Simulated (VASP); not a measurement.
CaF2 (fluorite), at 0.96 of the tabulated volume:

```xyz
3
Lattice="0.0000 2.6931 2.6931 2.6931 0.0000 2.6931 2.6931 2.6931 0.0000" Properties=species:S:1:pos:R:3 pbc="T T T"
Ca     0.0000     0.0000     0.0000
F      1.3466     1.3466     1.3466
F      4.0397     4.0397     4.0397
```

The lowest empty band near Γ, direction [111], from PBE with spin-orbit coupling in VASP (PAW); its two spin partners are averaged. The gap over the points computed is 7.53 eV, and the next band on that side lies 1.80 eV away at the edge.

Run with 520 eV cut-off, 8×8×8 Γ-centred mesh, Gaussian smearing of 0.050 eV, potentials Ca_sv F.

```tsv
distance from the edge in k (1/Å)	distance in energy (meV)
0.025	4.3
0.035	8.5
0.050	17.2
0.070	33.6
```

Problem. Fit E(1 + αE) = ħ²k²/2m* (ħ²/2m0 = 3.810 eV Å²) and predict the row at 0.095 1/Å.

Solution. The rows don't resolve α, so a parabola serves: the electron mass is m* = 0.555 m0, and so 62.0 meV. The run gave 61.5 meV, -0.5 meV from the fit.

Left out are points under 3 meV from the edge, since the levels carry 0.1 meV, and points farther than half the way to the next band.

The compound is CaF2 in the fluorite structure. The cell was not relaxed at this level.
